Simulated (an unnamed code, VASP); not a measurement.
# MoS2 in two plane-wave programs, part 2 of 2

Aim: how closely do two programs agree when they are given the same cell, functional and k mesh? The cell is taken from a series of runs on this material, whose earlier steps may have relaxed, scaled, displaced or heated it; both programs get it as it stands.

VASP 6.6.1 and the unnamed code.

So far: Starting point; VASP: single point, PBE, spin-orbit coupling.

## (3) the unnamed code: single point, PBE, spin-orbit coupling

Level of this step: the unnamed code beside VASP: Kohn-Sham DFT, plane waves, PBE, spin-orbit coupling (unnamed code).

The unnamed code runs on its fully relativistic PAW (standard-fr) files.

The same cell, functional, mesh and smearing now go to the unnamed code, which takes its cutoff from its data sets.

input.yaml reads:

```yaml
crystal:
  lattice:
    - [3.1509200992, 0.0, 0.0]
    - [-1.5754600496, 2.7287768512, 0.0]
    - [0.0, 0.0, 53.7]
  atoms:
    - { symbol: Mo, position: [0.3333333333, 0.6666666667, 0.3872916355] }
    - { symbol: S, position: [0.6666666667, 0.3333333333, 0.4164551226] }
    - { symbol: S, position: [0.6666666667, 0.3333333333, 0.3580969431] }
    - { symbol: Mo, position: [0.6666666667, 0.3333333333, 0.5] }
    - { symbol: S, position: [0.3333333333, 0.6666666667, 0.5291484204] }
    - { symbol: S, position: [0.3333333333, 0.6666666667, 0.4708515796] }
    - { symbol: Mo, position: [0.3333333333, 0.6666666667, 0.6127083645] }
    - { symbol: S, position: [0.6666666667, 0.3333333333, 0.6419030569] }
    - { symbol: S, position: [0.6666666667, 0.3333333333, 0.5835448774] }
  periodic: [true, true, false]
kpoints:
  mp_grid: { grid: [9, 9, 1] }
  band_path:
    path:
      - [0.0, 0.0, 0.0]
      - [0.5, 0.0, 0.0]
      - [0.3333333333, 0.3333333333, 0.0]
      - [0.1666666667, 0.1666666667, 0.0]
    npoints: 1
hamiltonian:
  xc: pbe
scf:
  occupations: { method: fermi_dirac, width: 0.02 }
  n_extra_bands: 14
magnetization:
  noncollinear: true
  spin_orbit: true
output:
  eigenvalues: true
  write_density: true
  write_potential: true
  elf: true
  volumetric_format: npy
```

On the command line:

```
$ dft run input.yaml --threads 3 --pin off --max-ram 92160MiB --backend cuda --devices 1 --max-vram 13GiB --events-out ev --progress --plain --runs-dir out
```

Numbers of over 12 decimals in the logs are rounded to 6 here.

The log of the run:

```text
scf.n_extra_bands = 14 over 78 filled bands (N_el = 78.0): the run solves 92 bands
GPUs: using 1 of 1 available (devices: 1).
Engine: dft, x86_64-unknown-linux-gnu
Pseudopotentials: kind: paw_fr
Pseudopotential: Mo, paw_fr, valence charge 14, recommended cutoff 420 eV (normal), Mo.paw#standard-fr
Pseudopotential: S, paw_fr, valence charge 6, recommended cutoff 420 eV (normal), S.paw#standard-fr
Functional definition: PBE
  parameter kappa = 0.804
  parameter beta = 0.066725
  exchange = pbe_x(kappa = kappa, mu = beta*pi^2/3)
  correlation = pbe_c(beta = beta)
non-collinear run that drives no moment, with spin-orbit: no starting moment large enough to seed its density (crystal.atoms[].spin), no starting occupations that ask for one, no magnetisation constraint and no magnetic field, so the semilocal B_xc is pinned to zero
device memory: the entry about to start is reckoned to put 8.0 GiB on a device that reports 28.4 GiB free (of which the cap on the GPU budget leaves the run 13.0 GiB)
GPU FFT provider: cuFFT
GPU libraries: cuBLAS 13.8.2, cuFFT 12.4.0, cuSOLVER 12.3.4
Crystal: 9 atoms, lattice volume = 461.721 Å³
Basis set: ecut = 420 eV, 8939 PW (Γ)
Bands: 92, of which v1, the nominal top of the filled ones, is band 78 counted from 1 (77 counted from 0)
Symmetry: 12 space group operations + 12 with time reversal
Magnetic group: BNS 187.210 (UNI 1440), of the structure as read, at distance tolerance 7.7e-5 Å
k-points: 12 of 81 (time reversal used)
Projection manifold: j_resolved (fully-relativistic pseudo-atomic orbitals)
Non-local potential: Mo, projectors of the file, l = 0: 3, l = 1: 4, l = 2: 4, l = 3: 2
Non-local potential: S, projectors of the file, l = 0: 2, l = 1: 4, l = 2: 4
PAW form: soft (Blöchl's): semilocal exchange-correlation on the pseudo side does not see the compensation charge
PAW one-centre angular grid: Mo, 590 points (default); XC on 64 Gauss nodes
PAW one-centre angular grid: S, 110 points (default); XC on 64 Gauss nodes
Initial density: superposition of atomic densities (neutral atoms: chi_scale 0, normalization atom)
Initial wavefunctions: pseudopotential atomic-orbital guess
GPU buffer pool allocated for 207360 grid points (all kernels)
GPU transforms: local potential and band sums: pruned to the plane-wave sphere, on 24×24×360
Functional: x = pbe(κ = 0.804, μ = 0.219515), c = pbe(β = 0.066725)
SCF iter   1: F=—  HF=-20296.072838 eV  |F-HF|=—  |Δ(HF+E_count)|=         —  Δρ=5.18e-2  dr2=1.88e1  dr2_m=0.00e0 (ungated)  ethr=3.10e-3  |M|=0.00e0 ∫|m|=0.00e0 μB  |m|>n=0.0e0 m-floor=0.0e0 τ_xc=0.0e0  β_m=0.30  ⟨swp⟩=11.5  Hψ=8186  notcnv=0
preconditioner: auto → Resta (q_TF=auto, 2.029 Å⁻¹)  ε∞=3.2  [insulator: Δε(μ)=1.065 eV  Ē_g=8.515 eV  σ=0.020 eV  W_gap=1.00  n_scr=34 (ndim 8)  ℏωp=12.7 eV  f_vac=0.647  D(μ)=0.00/eV (n_scr^D=0)  ε∞_Penn≈3.2  vacuum switching on, ρ_ref=5.3e-3 e/Å³]
spin=Noncollinear: Resta preconditioning applied to the charge; magnetization (m_x, m_y, m_z) channels mix plain (no charge-response kernel on spin).
SCF iter   2: F=—  HF=-20292.413344 eV  |F-HF|=—  |Δ(HF+E_count)|=    3.66e0  Δρ=1.92e-2  dr2=2.13e0  dr2_m=0.00e0 (ungated)  ethr=3.10e-3  |M|=0.00e0 ∫|m|=0.00e0 μB  |m|>n=0.0e0 m-floor=0.0e0 τ_xc=0.0e0  β_m=0.33  ⟨swp⟩=4.0  Hψ=2415  notcnv=0  defer=82
SCF iter   3: F=—  HF=-20291.996738 eV  |F-HF|=—  |Δ(HF+E_count)|=   4.17e-1  Δρ=1.32e-2  dr2=8.97e-1  dr2_m=0.00e0 (ungated)  ethr=2.74e-3  |M|=0.00e0 ∫|m|=0.00e0 μB  |m|>n=0.0e0 m-floor=0.0e0 τ_xc=0.0e0  β_m=0.64  ⟨swp⟩=2.5  Hψ=1825  notcnv=0  defer=78
SCF iter   4: F=—  HF=-20291.834617 eV  |F-HF|=—  |Δ(HF+E_count)|=   1.62e-1  Δρ=3.30e-3  dr2=7.26e-2  dr2_m=0.00e0 (ungated)  ethr=1.15e-3  |M|=0.00e0 ∫|m|=0.00e0 μB  |m|>n=0.0e0 m-floor=0.0e0 τ_xc=0.0e0  β_m=0.82  ⟨swp⟩=4.2  Hψ=2721  notcnv=0  defer=78
SCF iter   5: F=—  HF=-20291.841696 eV  |F-HF|=—  |Δ(HF+E_count)|=   7.08e-3  Δρ=2.25e-3  dr2=2.23e-1  dr2_m=0.00e0 (ungated)  ethr=9.31e-5  |M|=0.00e0 ∫|m|=0.00e0 μB  |m|>n=0.0e0 m-floor=0.0e0 τ_xc=0.0e0  β_m=0.82  ⟨swp⟩=5.4  Hψ=2831  notcnv=0  defer=78
SCF iter   6: F=—  HF=-20291.837211 eV  |F-HF|=—  |Δ(HF+E_count)|=   4.49e-3  Δρ=2.43e-3  dr2=5.29e-2  dr2_m=0.00e0 (ungated)  ethr=9.31e-5  |M|=0.00e0 ∫|m|=0.00e0 μB  |m|>n=0.0e0 m-floor=0.0e0 τ_xc=0.0e0  β_m=0.63  ⟨swp⟩=4.9  Hψ=2412  notcnv=0  defer=80
SCF iter   7: F=—  HF=-20291.819082 eV  |F-HF|=—  |Δ(HF+E_count)|=   1.81e-2  Δρ=4.34e-4  dr2=1.48e-3  dr2_m=0.00e0 (ungated)  ethr=6.79e-5  |M|=0.00e0 ∫|m|=0.00e0 μB  |m|>n=0.0e0 m-floor=0.0e0 τ_xc=0.0e0  β_m=0.82  ⟨swp⟩=3.2  Hψ=2288  notcnv=0  defer=82
SCF iter   8: F=—  HF=-20291.819275 eV  |F-HF|=—  |Δ(HF+E_count)|=   1.93e-4  Δρ=2.95e-4  dr2=4.08e-4  dr2_m=0.00e0 (ungated)  ethr=1.90e-6  |M|=0.00e0 ∫|m|=0.00e0 μB  |m|>n=0.0e0 m-floor=0.0e0 τ_xc=0.0e0  β_m=0.61  ⟨swp⟩=3.2  Hψ=2631  notcnv=0  defer=82
SCF iter   9: F=—  HF=-20291.819177 eV  |F-HF|=—  |Δ(HF+E_count)|=   9.81e-5  Δρ=1.72e-4  dr2=8.83e-5  dr2_m=0.00e0 (ungated)  ethr=5.24e-7  |M|=0.00e0 ∫|m|=0.00e0 μB  |m|>n=0.0e0 m-floor=0.0e0 τ_xc=0.0e0  β_m=0.76  ⟨swp⟩=3.2  Hψ=2030  notcnv=0  defer=82
SCF iter  10: F=—  HF=-20291.819263 eV  |F-HF|=—  |Δ(HF+E_count)|=   8.66e-5  Δρ=9.28e-5  dr2=4.36e-5  dr2_m=0.00e0 (ungated)  ethr=1.13e-7  |M|=0.00e0 ∫|m|=0.00e0 μB  |m|>n=0.0e0 m-floor=0.0e0 τ_xc=0.0e0  β_m=0.88  ⟨swp⟩=3.2  Hψ=2421  notcnv=0  defer=82
SCF iter  11: F=—  HF=-20291.819255 eV  |F-HF|=—  |Δ(HF+E_count)|=   8.11e-6  Δρ=4.36e-5  dr2=2.44e-5  dr2_m=0.00e0 (ungated)  ethr=5.59e-8  |M|=0.00e0 ∫|m|=0.00e0 μB  |m|>n=0.0e0 m-floor=0.0e0 τ_xc=0.0e0  β_m=0.65  ⟨swp⟩=2.6  Hψ=2186  notcnv=0  defer=82
SCF iter  12: F=—  HF=-20291.819252 eV  |F-HF|=—  |Δ(HF+E_count)|=   3.43e-6  Δρ=7.59e-6  dr2=2.78e-7  dr2_m=0.00e0 (ungated)  ethr=3.13e-8  |M|=0.00e0 ∫|m|=0.00e0 μB  |m|>n=0.0e0 m-floor=0.0e0 τ_xc=0.0e0  β_m=0.78  ⟨swp⟩=3.0  Hψ=1961  notcnv=0  defer=82
SCF iter  13: F=-20291.819252 eV  HF=-20291.819252 eV  |F-HF|=9.20e-9  |Δ(HF+E_count)|=   2.04e-8  Δρ=1.53e-6  dr2=2.14e-8  dr2_m=0.00e0 (ungated)  ethr=1.28e-10  |M|=0.00e0 ∫|m|=0.00e0 μB  |m|>n=0.0e0 m-floor=0.0e0 τ_xc=0.0e0  ⟨swp⟩=16.0  Hψ=5500  notcnv=0
SCF 1 converged in 13 iterations: F = -20291.819252 eV  dr2 = 2.14e-8
  greatest PAW one-centre occupation: 0.998 electrons in one spin orbital (limit 2), on the Mo atom at site 3 (counted from 0), in its partial waves of l = 0
concurrent solve slots: 2 of 3 are kept, ahead of what memory takes: no pass of the eigensolver takes more rounds on 2
device memory: the entry about to start is reckoned to put 3.4 GiB on a device that reports 38.2 GiB free (of which the cap on the GPU budget leaves the run 12.9 GiB)
NSCF: frozen V_eff on 4 k-points
WARN: The output density's exchange-correlation potential varies sharply where the density is thin. Do not read a vacuum level from v_tot or v_xc, or from such a field of the output density. On a cell that repeats whose density bears no net charge and no dipole along the vacuum's axis use v_es (v_loc + v_h of the components); under efield.dipole_correction with no amplitude use v_es + v_field, which holds any externa [...]
SCF converged after 13 iterations
Magnetization: |M| = 0.0000 μB,  M = (+0.0000, +0.0000, +0.0000) μB
Absolute magnetization: 0.0000 μB (∫|m|)
  site 0: m = (+0.0000, +0.0000, +0.0000) μB, |m| = 0.0000 μB  (R = 0.99 Å)
  site 1: m = (+0.0000, +0.0000, +0.0000) μB, |m| = 0.0000 μB  (R = 0.99 Å)
  site 2: m = (+0.0000, +0.0000, +0.0000) μB, |m| = 0.0000 μB  (R = 0.99 Å)
  site 3: m = (+0.0000, +0.0000, +0.0000) μB, |m| = 0.0000 μB  (R = 0.99 Å)
  site 4: m = (+0.0000, +0.0000, +0.0000) μB, |m| = 0.0000 μB  (R = 0.99 Å)
  site 5: m = (+0.0000, +0.0000, +0.0000) μB, |m| = 0.0000 μB  (R = 0.99 Å)
  site 6: m = (+0.0000, +0.0000, +0.0000) μB, |m| = 0.0000 μB  (R = 0.99 Å)
  site 7: m = (+0.0000, +0.0000, +0.0000) μB, |m| = 0.0000 μB  (R = 0.99 Å)
  site 8: m = (+0.0000, +0.0000, +0.0000) μB, |m| = 0.0000 μB  (R = 0.99 Å)
Free energy (F): -20291.819252 eV
Harris-Foulkes:  -20291.819252 eV  (|F-HF|=9.20e-9)
Internal energy: -20291.819252 eV  (E = F + TS)
E sigma→0 (E₀):  -20291.819252 eV
Fermi energy:    -4.783961 eV
--- Per-component energies (eV) ---
  E_band       = -1729.870375
  E_kinetic    = 1970.606804
  E_local      = -489868.076574  (includes V_loc(G=0)·N_el)
  E_nonlocal   = 596.568647
  E_hartree    = 243623.757397
  E_xc         = -1136.550749
  E_vxc        = -1216.467311  (∫ρ·V_xc dr)
  E_paw        = -13207.632647  (= ΣΔE_a)
  E_vpaw       = -459.965930  (= ΣTr[D̂ρ^β])
  E_aug_tail   = 0.000124  (compensation charges beyond the density's cutoff)
  E_ewald      = 237729.507747
  E_smearing   = -0.000000  (= −TS)
  E_closure    = 0.000000  (closes the sum)
  Σ components = -20291.819252   (vs F -20291.819252, Δ=0.00e0)
--- Band table (eV; the first three rows and the last of 12) ---
  k-point 0: bands = [... 74 lower, -5.6277, -5.6277, -5.2967, -5.2967, -3.1571, -3.1571, -3.1355, -3.1355, ... 10 higher]
  k-point 1: bands = [... 74 lower, -5.8177, -5.8177, -5.6386, -5.6386, -3.3359, -3.3359, -3.3063, -3.3063, ... 10 higher]
  k-point 2: bands = [... 74 lower, -6.4875, -6.4875, -6.4818, -6.4818, -3.9292, -3.9292, -3.7066, -3.7066, ... 10 higher]
  k-point 11: bands = [... 74 lower, -6.0064, -5.8609, -5.8434, -5.8275, -4.1501, -4.1483, -4.1394, -4.1385, ... 10 higher]
```

It took 8.6 s on 1 × NVIDIA H100 80GB HBM3 (shared by up to 6 runs) with 3 threads of AMD EPYC 7R13 (Zen 3), shared host; peak memory 1.4 GiB.

Reading the cycles: dr2 is the Hartree energy of the density residual (eV), the measure of convergence; HF is the Harris–Foulkes estimate of the energy, which meets the free energy F at convergence.

## (4) Side by side

Known differences besides the potentials themselves: spin-orbit coupling enters by fully relativistic files in the unnamed code and inside the spheres in VASP; the unnamed code cuts the interaction across the vacuum, VASP repeats the sheet with a dipole correction (LDIPOL); the cutoff is 420 eV in the unnamed code and 400 eV in VASP. Total energies have different zeros and are not compared.

Both answers:

| quantity | unnamed code | VASP | difference |
| --- | --- | --- | --- |
| gap on the k mesh (eV) | 1.074 | 1.089 | -0.015 |

A gap on the mesh is an upper bound, since the band edges may lie between its points. Where the cell holds vacuum, a pressure given here is an average over it and none of the material.

## (5) Summary of results

```yaml
difference_in_gap_on_the_k_mesh_single_point_pbe_spin_orbit_coupling: -0.015 eV
```

In words: The difference in gap on the k mesh is -0.015 eV (single point, PBE, spin-orbit coupling), within the 0.08 eV picked in this series as the mark of a large difference. Such differences can come from data sets, numerical settings and the points named under the comparisons, not from the functional's error against experiment.

[Lines on the potential files, build, host, timing and source positions are cut from VASP's logs without a mark.]

[Logs are printed without paths, hosts, clocks, repeated set-up lines and the standing remarks that a program may print on its own settings, such as how far it seeks lower states.]

[Hosts, paths, dates, database ids (printed as entryN), source tags and the programs' standing remarks are cut or masked in the printed files.]

[VASP runs that did not converge can be left out without a line of their own.]
